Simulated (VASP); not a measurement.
# YRh (Fm-3m) in VASP: single point with PBE

Aim: the single point of YRh with PBE.

Program: VASP 6.6.1. These are calculated values, not measurements. Logs are shortened: lines on timing, memory, paths and dates and some standing lists are left out, and cuts for length are marked.

### 1 The cell of the first run

The structure is cubic, space group Fm-3m (No. 225). The conventional cell has a = 5.459 Å, b = 5.459 Å, c = 5.459 Å, α = 90.00°, β = 90.00°, γ = 90.00°. Within 3.6 Å of Y (site symmetry m-3m) lie 6 Rh at 2.73 Å. Rh (site symmetry m-3m) has 6 Y at 2.73 Å within 3.6 Å.

### 2 Single point, PBE

POSCAR reads:

```
YRh
1.0
    0.0000000000      2.7297280000      2.7297280000
    2.7297280000      0.0000000000      2.7297280000
    2.7297280000      2.7297280000      0.0000000000
Y Rh
1 1
Direct
    0.5000000000      0.5000000000      0.5000000000
    0.0000000000      0.0000000000      0.0000000000
```

INCAR.step1 reads:

```
SYSTEM = YRh
PREC     = Accurate       ! precision mode
ENCUT    = 400            ! plane-wave cutoff, eV
EDIFF    = 1E-6           ! SCF threshold, eV
ISMEAR   = -1             ! smearing method
SIGMA    = 0.1            ! smearing width, eV
LREAL    = .FALSE.        ! projectors in reciprocal space
LASPH    = .TRUE.         ! aspherical terms in the spheres
NELM     = 120            ! most SCF steps
ALGO     = Normal         ! electronic algorithm
ISIF     = 2              ! what is computed and relaxed
LWAVE    = .FALSE.        ! write WAVECAR
LCHARG   = .TRUE.         ! write CHGCAR
LMAXMIX  = 4              ! l up to which the mixer works
GGA      = PE             ! functional
NBANDS   = 20             ! bands
GGA_COMPAT= .FALSE.      
NEDOS    = 2001           ! points of the DOS
LORBIT   = 11             ! projections on sites
```

KPOINTS.step1 reads:

```
regular mesh
0
G
  11 11 11
  0 0 0
```

INCAR.step2 reads:

```
SYSTEM = YRh
PREC     = Accurate       ! precision mode
ENCUT    = 400            ! plane-wave cutoff, eV
EDIFF    = 1E-6           ! SCF threshold, eV
ISMEAR   = -5             ! smearing method
SIGMA    = 0.1            ! smearing width, eV
LREAL    = .FALSE.        ! projectors in reciprocal space
LASPH    = .TRUE.         ! aspherical terms in the spheres
NELM     = 120            ! most SCF steps
ALGO     = Normal         ! electronic algorithm
ISIF     = 2              ! what is computed and relaxed
LWAVE    = .FALSE.        ! write WAVECAR
LCHARG   = .FALSE.        ! write CHGCAR
LMAXMIX  = 4              ! l up to which the mixer works
GGA      = PE             ! functional
LORBIT   = 11             ! projections on sites
NEDOS    = 2001           ! points of the DOS
ICHARG   = 11             ! starting density
GGA_COMPAT= .FALSE.
```

KPOINTS.step2 reads:

```
regular mesh
0
G
  17 17 17
  0 0 0
```

Potentials or basis: VASP PAW PBE potentials, release 64 (Y_sv, Rh_pv).

The run is started by

```console
$ cat potpaw_PBE.64/Y_sv/POTCAR potpaw_PBE.64/Rh_pv/POTCAR > POTCAR
$ cp INCAR.step1 INCAR
$ cp KPOINTS.step1 KPOINTS
$ mpirun -np 1 vasp_std > vasp.out
$ cp INCAR.step2 INCAR
$ cp KPOINTS.step2 KPOINTS
$ mpirun -np 1 vasp_std > vasp.out
```

OUTCAR:

```text
SYSTEM = YRh
   PREC = Accurate
   ENCUT = 400
   EDIFF = 1E-6
   ISMEAR = -5
   LREAL = .FALSE.
   LASPH = .TRUE.
   NELM = 120
   ISIF = 2
   GGA = PE
   LORBIT = 11
   ICHARG = 11

 ion  position               nearest neighbor table
   1  0.500  0.500  0.500-   2 2.73   2 2.73   2 2.73   2 2.73   2 2.73   2 2.73
   2  0.000  0.000  0.000-   1 2.73   1 2.73   1 2.73   1 2.73   1 2.73   1 2.73

  LATTYP: Found a face centered cubic cell.
 ALAT       =     5.4594560000

  Lattice vectors:

 A1 = (   0.0000000000,   2.7297280000,   2.7297280000)
 A2 = (   2.7297280000,   0.0000000000,   2.7297280000)
 A3 = (   2.7297280000,   2.7297280000,   0.0000000000)

Analysis of symmetry for initial positions (statically):
=====================================================================
 Subroutine PRICEL returns:
 Original cell was already a primitive cell.

 Routine SETGRP: Setting up the symmetry group for a
 face centered cubic supercell.

 Subroutine GETGRP returns: Found 48 space group operations
 (whereof 48 operations were pure point group operations)
 out of a pool of 48 trial point group operations.

The static configuration has the point symmetry O_h .

Analysis of symmetry for dynamics (positions and initial velocities):
=====================================================================
 Subroutine PRICEL returns:
 Original cell was already a primitive cell.

 Routine SETGRP: Setting up the symmetry group for a
 face centered cubic supercell.

 Subroutine GETGRP returns: Found 48 space group operations
 (whereof 48 operations were pure point group operations)
 out of a pool of 48 trial point group operations.

The dynamic configuration has the point symmetry O_h .

 Subroutine INISYM returns: Found 48 space group operations
 (whereof 48 operations are pure point group operations),
 and found     1 'primitive' translations

----------------------------------------------------------------------------------------

                                     Primitive cell

  volume of cell :      40.6807

  direct lattice vectors                    reciprocal lattice vectors
     0.000000000  2.729728000  2.729728000    -0.183168433  0.183168433  0.183168433
     2.729728000  0.000000000  2.729728000     0.183168433 -0.183168433  0.183168433
     2.729728000  2.729728000  0.000000000     0.183168433  0.183168433 -0.183168433

  length of vectors
     3.860418359  3.860418359  3.860418359     0.317257032  0.317257032  0.317257032

  position of ions in fractional coordinates (direct lattice)
     0.500000000  0.500000000  0.500000000
     0.000000000  0.000000000  0.000000000

  ion indices of the primitive-cell ions
   primitive index   ion index
                 1           1
                 2           2

----------------------------------------------------------------------------------------

 KPOINTS: regular mesh

Automatic generation of k-mesh.
 Grid dimensions read from file:
 generate k-points for:   17   17   17

 Generating k-lattice:

  Cartesian coordinates                     Fractional coordinates (reciprocal lattice)
    -0.010774614  0.010774614  0.010774614     0.058823529  0.000000000  0.000000000
     0.010774614 -0.010774614  0.010774614     0.000000000  0.058823529  0.000000000
     0.010774614  0.010774614 -0.010774614     0.000000000  0.000000000  0.058823529

  Length of vectors
     0.018662178  0.018662178  0.018662178

  Shift w.r.t. Gamma in fractional coordinates (k-lattice)
     0.000000000  0.000000000  0.000000000

 TETIRR: Found    693 inequivalent tetrahedra from    29478

 Subroutine IBZKPT returns following result:
 ===========================================

 Found    165 irreducible k-points:

 Following reciprocal coordinates:
            Coordinates               Weight
  0.000000  0.000000  0.000000      1.000000
  0.058824  0.000000  0.000000      8.000000
  0.117647  0.000000  0.000000      8.000000
  0.176471  0.000000  0.000000      8.000000
  0.235294  0.000000  0.000000      8.000000
  0.294118  0.000000  0.000000      8.000000
[... 16 lines left out ...]
 -0.176471  0.058824  0.000000     24.000000
 -0.117647  0.058824  0.000000     24.000000
 [... further k-points ...]
   k-points           NKPTS =    165   k-points in BZ     NKDIM =    165   number of bands    NBANDS=     17
   number of dos      NEDOS =   2001   number of ions     NIONS =      2
   total plane-waves  NPLWV =  21952
   dimension x,y,z NGX =    28 NGY =   28 NGZ =   28
   dimension x,y,z NGXF=    56 NGYF=   56 NGZF=   56
   ions per type =               1   1
   NGX,Y,Z   is equivalent  to a cutoff of  12.06, 12.06, 12.06 a.u.
   NGXF,Y,Z  is equivalent  to a cutoff of  24.12, 24.12, 24.12 a.u.
 SYSTEM =  YRh
   PREC   = accura    normal or accurate (medium, high low for compatibility)
   ISTART =      0    job   : 0-new  1-cont  2-samecut
   ICHARG =     11    charge: 1-file 2-atom 10-const
   ISPIN  =      1    spin polarized calculation?
   LNONCOLLINEAR =      F non collinear calculations
   LSORBIT =      F    spin-orbit coupling
   LASPH  =      T    aspherical Exc in radial PAW
   ENCUT  =  400.0 eV  29.40 Ry    5.42 a.u.   6.30  6.30  6.30*2*pi/ulx,y,z
   NELM   =    120;   NELMIN=  2; NELMDL=  0     # of ELM steps
   EDIFF  = 0.1E-05   stopping-criterion for ELM
   LREAL  =      F    real-space projection
[... 7 lines left out ...]
   TEBEG  =    0.0;   TEEND  =   0.0 temperature during run
   PSTRESS=    0.0 pullay stress
   NELECT =      26.0000    total number of electrons
   NUPDOWN=      -1.0000    fix difference up-down
   EMIN   =  10.00;   EMAX   =-10.00  energy-range for DOS
   EFERMI =   0.00;   METHOD = LEGACY
   ISMEAR =    -5;   SIGMA  =   0.10  broadening in eV -4-tet -1-fermi 0-gaus
   EFERMI_NEDOS =   21; number of points for ismear=-14 and -15
   IALGO  =     38    algorithm
   IMIX   =      4    mixing-type and parameters
     AMIX     =   0.40;   BMIX     =  1.00
     AMIX_MAG =   1.60;   BMIX_MAG =  1.00
  volume/ion in A,a.u.               =      20.34       137.26
  Fermi-wavevector in a.u.,A,eV,Ry     =   1.410165  2.664825 27.056071  1.988565
  Thomas-Fermi vector in A             =   2.532147
   LORBIT       =     11    0 simple, 1 ext, 2 COOP (PROOUT), +10 PAW based schemes
   GGA     = PE    functional components
   LHFCALC =     F    Hartree Fock is set to
   AEXX    =    0.0000 exact exchange contribution
   IVDW    =     0    specifies the selected vdW correction
   LEPSILON=     F    determine dielectric tensor
   LRPA    =     F    only Hartree local field effects (RPA)
 non-spin polarized calculation
 Fermi weights with tetrahedron method with Bloechl corrections
  energy-cutoff  :      400.00
  volume of cell :       40.68
 maximum number of plane-waves:       752
 NGX is ok and might be reduce to    28

 number of electron      25.9999992 magnetization

 Free energy of the ion-electron system (eV)
  ---------------------------------------------------
  ext. energy  EPLUGINS =         0.00000000
  ---------------------------------------------------
  free energy    TOTEN  =       -14.62955155 eV

  energy without entropy =      -14.62955155  energy(sigma->0) =      -14.62955155

 E-fermi :   6.0908     XC(G=0): -11.4127

 val. band max:        6.0893095205   @ k =  -0.3529   0.2353   0.0000
 cond. band min:       6.1543793127   @ k =  -0.3529   0.2353   0.0588
 fundamental gap:      0.0650697922
 Fermi energy:         6.0907919920

 k-point     1 :       0.0000    0.0000    0.0000
  band No.  band energies     occupation
      1     -39.3093      2.00000
      2     -39.3093      2.00000
      3     -39.3093      2.00000
      4     -35.6090      2.00000
      5     -15.5452      2.00000
      6     -15.5452      2.00000
[... 9 lines left out ...]
     16      10.9316      0.00000
     17      13.2679      0.00000

 k-point     2 :       0.0588    0.0000    0.0000
  band No.  band energies     occupation
      1     -39.3107      2.00000
      2     -39.3094      2.00000
      3     -39.3094      2.00000
      4     -35.6070      2.00000
      5     -15.5578      2.00000
      6     -15.5487      2.00000
[... 9 lines left out ...]
     16      10.8889      0.00000
     17      12.9999      0.00000

 k-point     3 :       0.1176    0.0000    0.0000
  band No.  band energies     occupation
      1     -39.3139      2.00000
      2     -39.3096      2.00000
      3     -39.3096      2.00000
      4     -35.6011      2.00000
      5     -15.5934      2.00000
      6     -15.5585      2.00000
[... 9 lines left out ...]
     16      10.7403      0.00000
     17      12.4232      0.00000

 k-point     4 :       0.1765    0.0000    0.0000
  band No.  band energies     occupation
      1     -39.3193      2.00000
      2     -39.3098      2.00000
      3     -39.3098      2.00000
      4     -35.5921      2.00000
      5     -15.6468      2.00000
      6     -15.5734      2.00000
[... 9 lines left out ...]
     16      10.4204      0.00000
     17      11.8546      0.00000
[... 343 lines left out ...]
      1     -39.3279      2.00000
      2     -39.3109      2.00000
      3     -39.3101      2.00000
      4     -35.5771      2.00000
      5     -15.7354      2.00000
      6     -15.6012      2.00000
[... 9 lines left out ...]
     16       9.6685      0.00000
     17      11.0079      0.00000

 k-point    23 :      -0.1765    0.0588    0.0000
  band No.  band energies     occupation
      1     -39.3217      2.00000
      2     -39.3105      2.00000
      3     -39.3097      2.00000
      4     -35.5876      2.00000
      5     -15.6739      2.00000
      6     -15.5831      2.00000
[... 9 lines left out ...]
     16      10.3689      0.00000
     17      11.1871      0.00000

 k-point    24 :      -0.1176    0.0588    0.0000
  band No.  band energies     occupation
      1     -39.3162      2.00000
      2     -39.3102      2.00000
      3     -39.3095      2.00000
      4     -35.5969      2.00000
      5     -15.6189      2.00000
      6     -15.5670      2.00000
[... 9 lines left out ...]
     16      10.7854      0.00000
     17      11.6507      0.00000

 [... further k-points ...]

------------------------ aborting loop because EDIFF is reached ----------------------------------------

  FORCE on cell =-STRESS in cart. coord.  units (eV):
  Direction    XX          YY          ZZ          XY          YZ          ZX
  --------------------------------------------------------------------------------------
  -------------------------------------------------------------------------------------
  Total        2.4434098      2.4434098      2.4434098     -0.0000000     -0.0000000      0.0000000
  in kB       96.2318359     96.2318359     96.2318359     -0.0000000     -0.0000000      0.0000000
  external PRESSURE =      96.2318359 kB  Pullay stress =       0.0000000 kB

 VOLUME and BASIS-vectors are now :
 -----------------------------------------------------------------------------
  energy-cutoff  :      400.00
  volume of cell :       40.68
      direct lattice vectors                 reciprocal lattice vectors
     0.000000000  2.729728000  2.729728000    -0.183168433  0.183168433  0.183168433
     2.729728000  0.000000000  2.729728000     0.183168433 -0.183168433  0.183168433
     2.729728000  2.729728000  0.000000000     0.183168433  0.183168433 -0.183168433

 POSITION                                       TOTAL-FORCE (eV/Angst)
 -----------------------------------------------------------------------------------
      2.72973      2.72973      2.72973         0.000000      0.000000      0.000000
      0.00000      0.00000      0.00000         0.000000      0.000000     -0.000000
 -----------------------------------------------------------------------------------
    total drift:                                0.000000      0.000000      0.000000

  FREE ENERGIE OF THE ION-ELECTRON SYSTEM (eV)
  ---------------------------------------------------
  free  energy   TOTEN  =       -14.6295515451 eV

  energy  without entropy=      -14.6295515451  energy(sigma->0) =      -14.62955155

 total charge

# of ion       s       p       d       f       tot
--------------------------------------------------
    1        2.292   6.400   1.190   0.083   9.965
    2        0.484   6.070   7.541   0.000  14.094
--------------------------------------------------
tot          2.775  12.471   8.731   0.083  24.059
```

Run time: 1.8 min. Hardware: 1 thread of Intel Xeon (Emerald Rapids), shared host; peak memory 0.23 GiB.

Results:

| Item | Value |
| --- | --- |
| Valence electrons inside the program's atomic spheres | Y 9.96; Rh 14.09 |
